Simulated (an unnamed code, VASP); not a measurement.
# Si (4H polytype (invented)) in two plane-wave programs

Aim: how closely do two programs agree when they are given the same cell, functional and k mesh? The cell is taken from a series of runs on this material, whose earlier steps may have relaxed, scaled, displaced or heated it; both programs get it as it stands.

Main program and level: unnamed code; plane waves, with VASP 6.6.1 beside it; r2SCAN.

### Step 1. The structure

Symmetry: P6_3/mmc, No. 194, hexagonal system. The conventional cell has a = 3.840 Å, b = 3.840 Å, c = 12.622 Å, α = 90.00°, β = 90.00°, γ = 120.00°. Nearest to Si lie 4 Si at 2.35 to 2.38 Å. Nearest to Si lie 4 Si at 2.35 Å.

### Step 2. VASP: relaxation of cell and atoms, r2SCAN, pair 1

The relaxed volume is the usual yardstick between codes: in a stiff, nearly cubic crystal its relative difference is about their pressure difference at one cell divided by the bulk modulus.

Lines of VASP's logs that name or quote its potential files are left out.

Contents of INCAR:

```
SYSTEM = Si
PREC = Accurate
ENCUT = 550
EDIFF = 1E-07
NELM = 120
ISMEAR = 0
SIGMA = 0.01
LREAL = .FALSE.
ALGO = Normal
METAGGA = R2SCAN
LASPH = .TRUE.
NBANDS = 24
LORBIT = 11
LWAVE = .FALSE.
LCHARG = .FALSE.
ISIF = 3
IBRION = 2
NSW = 80
EDIFFG = -0.005
GGA_COMPAT = .FALSE.
NELMIN = 4
EFERMI = MIDGAP
LMIXTAU = .TRUE.
KPAR = 2
```

Contents of POSCAR:

```
Si
1.0
    3.8402000000      0.0000000000      0.0000000000
   -1.9201000000      3.3257100000      0.0000000000
    0.0000000000      0.0000000000     12.6219850000
Si
8
Direct
    0.6666666667      0.3333333333      0.6559173537
    0.0000000000      0.0000000000      0.9067992871
    0.3333333333      0.6666666667      0.1559173933
    0.0000000000      0.0000000000      0.4067993267
    0.6666666667      0.3333333333      0.8440826067
    0.0000000000      0.0000000000      0.0932006337
    0.3333333333      0.6666666667      0.3440826463
    0.0000000000      0.0000000000      0.5932006733
```

Contents of KPOINTS:

```
Automatic mesh
0
Gamma
9 9 2
0 0 0
```

Potentials, in the order of the species: Si (PBE family, release 64).

Launch:

```console
$ mpirun -np 2 vasp_std
```

Numbers of over 12 decimals in the logs are rounded to 6 here.

What it wrote:

```text
[banner, memory and clock lines left out]
running    2 mpi-ranks, on    1 nodes
 distrk:  each k-point on    1 cores,    2 groups
 distr:  one band on    1 cores,    1 groups

 POSCAR found type information on POSCAR Si
 POSCAR found :  1 types and       8 ions
|                                                                             |
|               ----> ADVICE to this user running VASP <----                  |
|                                                                             |
|     You enforced a specific xc type in the INCAR file but a different       |
|     [... a line on the potential file left out ...]
|     I HOPE YOU KNOW WHAT YOU ARE DOING!                                     |
|                                                                             |

 LDA part: xc-table for (None), standard interpolation
 POSCAR, INCAR and KPOINTS ok, starting setup
 FFT: planning ... GRIDC
 FFT: planning ... GRID_SOFT
 FFT: planning ... GRID
 WAVECAR not read
 entering main loop
       N       E                     dE             d eps       ncg     rms          rms(c)
DAV:   1     0.382782086428E+02    0.38278E+02   -0.12719E+04  1152   0.118E+03
DAV:   2    -0.698306875477E+02   -0.10811E+03   -0.10020E+03  1536   0.158E+02
DAV:   3    -0.747492554616E+02   -0.49186E+01   -0.48592E+01  1496   0.316E+01
DAV:   4    -0.748347080877E+02   -0.85453E-01   -0.85079E-01  1440   0.522E+00
DAV:   5    -0.748370452002E+02   -0.23371E-02   -0.23358E-02  1512   0.761E-01    0.120E+01
DAV:   6    -0.733916267903E+02    0.14454E+01   -0.37104E-01  1344   0.315E+00    0.813E+00
DAV:   7    -0.695837354659E+02    0.38079E+01   -0.39849E-01  1256   0.410E+00    0.440E-01
DAV:   8    -0.696772696902E+02   -0.93534E-01   -0.53831E-01  1168   0.446E+00    0.458E-01
DAV:   9    -0.695259808913E+02    0.15129E+00   -0.51243E-02  1424   0.177E+00    0.335E-01
DAV:  10    -0.701633440505E+02   -0.63736E+00   -0.19941E-01  1168   0.284E+00    0.909E-02
DAV:  11    -0.701627459405E+02    0.59811E-03   -0.87396E-03  1512   0.625E-01    0.543E-02
DAV:  12    -0.701597093481E+02    0.30366E-02   -0.78902E-04  1376   0.212E-01    0.433E-02
DAV:  13    -0.701620882238E+02   -0.23789E-02   -0.59365E-04  1328   0.183E-01    0.195E-02
DAV:  14    -0.701624908733E+02   -0.40265E-03   -0.29348E-04  1336   0.132E-01    0.161E-02
DAV:  15    -0.701624776186E+02    0.13255E-04   -0.28472E-05  1504   0.383E-02    0.148E-02
DAV:  16    -0.701624461067E+02    0.31512E-04   -0.19013E-06  1400   0.991E-03    0.125E-02
DAV:  17    -0.701624123350E+02    0.33772E-04   -0.83568E-05  1272   0.588E-02    0.110E-02
DAV:  18    -0.701624535724E+02   -0.41237E-04   -0.23169E-05  1256   0.337E-02    0.434E-03
DAV:  19    -0.701624559004E+02   -0.23279E-05   -0.66968E-07  1360   0.632E-03    0.263E-03
DAV:  20    -0.701624567271E+02   -0.82674E-06   -0.23822E-07  1016   0.477E-03    0.262E-03
DAV:  21    -0.701624572108E+02   -0.48369E-06   -0.26640E-08   752   0.156E-03    0.102E-03
DAV:  22    -0.701624571168E+02    0.93988E-07   -0.16612E-08   744   0.114E-03
   1 F= -.70162457E+02 E0= -.70162457E+02  d E =-.701625E+02
 curvature:   0.00 expect dE= 0.000E+00 dE for cont linesearch  0.000E+00
 trial: gam= 0.00000 g(F)=  0.329E-06 g(S)=  0.877E-03 ort = 0.000E+00 (trialstep = 0.100E+01)
 search vector abs. value=  0.877E-03
 bond charge predicted
       N       E                     dE             d eps       ncg     rms          rms(c)
DAV:   1    -0.701626813193E+02   -0.22411E-03   -0.10362E-02  1296   0.449E-01    0.114E-01
DAV:   2    -0.701625283753E+02    0.15294E-03   -0.35512E-04  1424   0.866E-02    0.796E-02
DAV:   3    -0.701625699821E+02   -0.41607E-04   -0.37553E-04  1192   0.854E-02    0.400E-02
DAV:   4    -0.701625584606E+02    0.11522E-04   -0.28604E-05  1376   0.273E-02    0.234E-02
DAV:   5    -0.701625724588E+02   -0.13998E-04   -0.65661E-06  1264   0.166E-02    0.991E-03
DAV:   6    -0.701625790088E+02   -0.65500E-05   -0.80807E-06  1296   0.182E-02    0.772E-03
DAV:   7    -0.701625774353E+02    0.15736E-05   -0.16402E-06  1224   0.983E-03    0.149E-03
DAV:   8    -0.701625772340E+02    0.20130E-06   -0.80286E-08   896   0.241E-03    0.105E-03
DAV:   9    -0.701625770390E+02    0.19495E-06   -0.24318E-08   648   0.115E-03    0.109E-03
DAV:  10    -0.701625774522E+02   -0.41321E-06   -0.82904E-08   728   0.281E-03    0.424E-04
DAV:  11    -0.701625774050E+02    0.47239E-07   -0.22914E-09   656   0.403E-04
   2 F= -.70162577E+02 E0= -.70162577E+02  d E =-.120288E-03
 trial-energy change:   -0.000120  1 .order   -0.000103   -0.000877    0.000672
 step:   0.5829(harm=  0.5662)  dis= 0.00004  next Energy=   -70.162716 (dE=-0.259E-03)
 bond charge predicted
       N       E                     dE             d eps       ncg     rms          rms(c)
DAV:   1    -0.701627435099E+02   -0.16606E-03   -0.17993E-03  1288   0.187E-01    0.475E-02
DAV:   2    -0.701627158143E+02    0.27696E-04   -0.61260E-05  1408   0.360E-02    0.333E-02
DAV:   3    -0.701627211594E+02   -0.53451E-05   -0.66036E-05  1176   0.358E-02    0.167E-02
DAV:   4    -0.701627176563E+02    0.35031E-05   -0.50531E-06  1336   0.115E-02    0.977E-03
DAV:   5    -0.701627175074E+02    0.14888E-06   -0.11356E-06  1264   0.704E-03    0.453E-03
DAV:   6    -0.701627151947E+02    0.23128E-05   -0.14856E-06  1272   0.769E-03    0.339E-03
DAV:   7    -0.701627161786E+02   -0.98392E-06   -0.31354E-07  1120   0.421E-03    0.657E-04
DAV:   8    -0.701627162692E+02   -0.90571E-07   -0.14025E-08   632   0.965E-04
   3 F= -.70162716E+02 E0= -.70162716E+02  d E =-.259152E-03
 curvature:  -0.28 expect dE=-0.162E-06 dE for cont linesearch -0.127E-06
 trial: gam= 0.00000 g(F)=  0.972E-07 g(S)=  0.476E-06 ort =-0.198E-04 (trialstep = 0.917E+00)
 search vector abs. value=  0.573E-06
 reached required accuracy - stopping structural energy minimisation
```

OUTCAR, selected parts (step 2):

```text
ion  position               nearest neighbor table
   1  0.667  0.333  0.656-   8 2.35   8 2.35   8 2.35   5 2.38
   2  0.000  0.000  0.907-   6 2.35   5 2.35   5 2.35   5 2.35
   3  0.333  0.667  0.156-   6 2.35   6 2.35   6 2.35   7 2.38
   4  0.000  0.000  0.407-   8 2.35   7 2.35   7 2.35   7 2.35
   5  0.667  0.333  0.844-   2 2.35   2 2.35   2 2.35   1 2.38
   6  0.000  0.000  0.093-   2 2.35   3 2.35   3 2.35   3 2.35
   7  0.333  0.667  0.344-   4 2.35   4 2.35   4 2.35   3 2.38
   8  0.000  0.000  0.593-   4 2.35   1 2.35   1 2.35   1 2.35

  LATTYP: Found a hexagonal cell.
 ALAT       =     3.8402000000
 C/A-ratio  =     3.2868040727

 Subroutine GETGRP returns: Found 24 space group operations
 (whereof 12 operations were pure point group operations)

The static configuration has the point symmetry D_3d.
 The point group associated with its full space group is D_6h.

 Found     24 irreducible k-points:

   k-points           NKPTS =     24   k-points in BZ     NKDIM =     24   number of bands    NBANDS=     24

   dimension x,y,z NGX =    30 NGY =   30 NGZ =   98
   dimension x,y,z NGXF=    60 NGYF=   60 NGZF=  196

   ENCUT  =  550.0 eV  40.42 Ry    6.36 a.u.   7.34  7.34 24.14*2*pi/ulx,y,z

   NELECT =      32.0000    total number of electrons

 k-points in reciprocal lattice and weights: Automatic mesh
   0.00000000  0.00000000  0.00000000       0.006
   0.11111111 -0.00000000  0.00000000       0.037
   0.22222222 -0.00000000  0.00000000       0.037
   0.33333333  0.00000000  0.00000000       0.037
   0.44444444 -0.00000000  0.00000000       0.037
   0.11111111  0.11111111  0.00000000       0.037
   0.22222222  0.11111111  0.00000000       0.074
   0.33333333  0.11111111  0.00000000       0.074
   0.44444444  0.11111111  0.00000000       0.037
[...]
0.33333333  0.22222222  0.50000000       0.074
   0.33333333  0.33333333  0.50000000       0.012

 average (electrostatic) potential at core
       1 -86.2299       2 -86.2266       3 -86.2299       4 -86.2266       5 -86.2299
       6 -86.2266       7 -86.2299       8 -86.2266

 E-fermi :   6.2022

 k-point     1 :       0.0000    0.0000    0.0000
  band No.  band energies     occupation
    ...
     12       5.0147      2.00000
     13       5.0147      2.00000
     14       5.6437      2.00000
     15       5.8178      2.00000
     16       5.8178      2.00000
     17       7.4428      0.00000
     18       7.9014      0.00000
     19       8.2934      0.00000
     20       8.3033      0.00000
     21       8.3033      0.00000
    ...

 k-point     2 :       0.1111   -0.0000    0.0000
  band No.  band energies     occupation
    ...
     12       4.6289      2.00000
     13       4.7055      2.00000
     14       4.8371      2.00000
     15       5.4175      2.00000
     16       5.6054      2.00000
     17       7.8786      0.00000
     18       8.1720      0.00000
     19       8.6249      0.00000
     20       8.6675      0.00000
     21       8.8107      0.00000
    ...

 k-point     3 :       0.2222   -0.0000    0.0000
  band No.  band energies     occupation
    ...
     12       3.4809      2.00000
     13       4.1220      2.00000
     14       4.1389      2.00000
     15       4.8127      2.00000
     16       5.1312      2.00000
     17       7.3247      0.00000
     18       7.9806      0.00000
     19       8.0785      0.00000
     20       8.9105      0.00000
     21       9.1562      0.00000
    ...

  Total        0.0058078      0.0058078      0.0033856      0.0000000     -0.0000000      0.0000000
  in kB        0.0578579      0.0578579      0.0337276      0.0000000     -0.0000000      0.0000000
  external PRESSURE =       0.0498145 kB  Pullay stress =       0.0000000 kB

  energy-cutoff  :      550.00
  volume of cell :      160.83
      direct lattice vectors                 reciprocal lattice vectors
     3.837243675  0.000000000  0.000000000     0.260603726  0.150459666 -0.000000000
    -1.918621838  3.323149749 -0.000000000     0.000000000  0.300919331  0.000000000
     0.000000000  0.000000000 12.612116581    -0.000000000  0.000000000  0.079288833

 POSITION                                       TOTAL-FORCE (eV/Angst)
 -----------------------------------------------------------------------------------
      1.91862      1.10772      8.27250         0.000000      0.000000      0.000599
      0.00000      0.00000     11.43662        -0.000000     -0.000000     -0.000381
     -0.00000      2.21543      1.96644         0.000000     -0.000000      0.000599
      0.00000      0.00000      5.13057         0.000000      0.000000     -0.000381
      1.91862      1.10772     10.64568        -0.000000      0.000000     -0.000599
      0.00000      0.00000      1.17549         0.000000      0.000000      0.000381
     -0.00000      2.21543      4.33962        -0.000000      0.000000     -0.000599
      0.00000      0.00000      7.48155        -0.000000     -0.000000      0.000381
 -----------------------------------------------------------------------------------
    total drift:                               -0.000000     -0.000000     -0.000045

  FREE ENERGIE OF THE ION-ELECTRON SYSTEM (eV)
  ---------------------------------------------------
  free  energy   TOTEN  =       -70.1627162692 eV

  energy  without entropy=      -70.1627162692  energy(sigma->0) =      -70.16271627

 reached required accuracy - stopping structural energy minimisation

 total charge
# of ion       s       p       d       tot
------------------------------------------
    1        0.745   0.961   0.000   1.706
    2        0.744   0.963   0.000   1.707
    3        0.745   0.961   0.000   1.706
    4        0.744   0.963   0.000   1.707
    5        0.745   0.961   0.000   1.706
    6        0.744   0.963   0.000   1.707
    7        0.745   0.961   0.000   1.706
    8        0.744   0.963   0.000   1.707
--------------------------------------------------
tot          5.958   7.696   0.000  13.653

[... 3 further parts left out ...]
```

(Continued in part 2 of 2.)

[Lines on the potential files, build, host, timing and source positions are cut from VASP's logs without a mark.]

[Logs are printed without paths, hosts, clocks, repeated set-up lines and the standing remarks that a program may print on its own settings, such as how far it seeks lower states.]

[Hosts, paths, dates, database ids (printed as entryN), source tags and the programs' standing remarks are cut or masked in the printed files.]

[VASP runs that did not converge can be left out without a line of their own.]
